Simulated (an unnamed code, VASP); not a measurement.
## HfTe2: VASP beside the unnamed code

Contents of INCAR:

```
  PREC = Accurate
  ENCUT = 520
  EDIFF = 1E-6
  ISMEAR = -1
  SIGMA = 0.02
  LREAL = F
  LASPH = T
  NELM = 60
  ALGO = Normal
  ISIF = 2
  LWAVE = F
  LCHARG = T
  LDIPOL = T
  IDIPOL = 3
  DIPOL = 0.5 0.5 0.287
  GGA = PE
  LELF = T
  LVHAR = T
  LVACPOTAV = T
  NBANDS = 18
```

The input KPOINTS:

```
regular mesh
0
Gamma
  6 6 1
```

The input POSCAR:

```
HfTe2
1.0
    4.0291920155      0.0000000000      0.0000000000
   -2.0145960078      3.4893826421      0.0000000000
    0.0000000000      0.0000000000     31.3519144792
Hf Te
1 2
Direct
    0.0000000000      0.0000000000      0.2870638093
    0.3333333333      0.6666666667      0.3420470742
    0.6666666667      0.3333333333      0.2320805445
```

Input for the unnamed code:

```yaml
crystal:
  lattice:
    - [4.0291920155, 0.0, 0.0]
    - [-2.0145960078, 3.4893826421, 0.0]
    - [0.0, 0.0, 31.3519144792]
  atoms:
    - { symbol: Hf, position: [0.0, 0.0, 0.2870638093] }
    - { symbol: Te, position: [0.3333333333, 0.6666666667, 0.3420470742] }
    - { symbol: Te, position: [0.6666666667, 0.3333333333, 0.2320805445] }
  periodic: [true, true, false]
kpoints:
  mp_grid: { grid: [6, 6, 1] }
hamiltonian:
  xc: pbe
scf:
  occupations: { method: fermi_dirac, width: 0.02 }
  n_extra_bands: 4
output:
  forces: true
  stress: true
  eigenvalues: true
basis:
  xc_grid: 1
```

Alike in both runs: task single point; functional PBE; k mesh 6 × 6 × 1; occupations fermi-dirac, width 0.02 eV; no spin polarisation.

|  | VASP | unnamed code |
| --- | --- | --- |
| version | VASP 6.6.1 | unnamed code |
| potentials or method | VASP PAW PBE potentials, release 64 (Hf_pv, Te) | plane waves |
| plane-wave cutoff (eV) | 520 | 420 |
| valence electrons in the cell | 22 | 58 |

```csv
,VASP,unnamed code,unnamed code less VASP
rms of the force components (eV/Å),0.106,0.118,+0.0120
```

Atom by atom the forces differ by 0.012 eV/Å (rms over components). The functional is the same, so the differences come from potentials, cutoffs and numerics. The two sets of potentials don't hold the same shells in valence.

The runs have no spin-orbit coupling, so splittings on Hf, Te are missing.

Time and hardware:

- unnamed code: 4.2 s of wall time on 4 threads (processor not recorded), started by `dft run input.yaml --threads 4 --pin off --max-ram 4608MiB --backend cpu --events-out ev --progress --plain --runs-dir out`.

Each time is that of a single run on a shared host, so it is rough. A run may also have computed things that aren't shown. The unnamed code was a development build. These times show the scale of the cost.
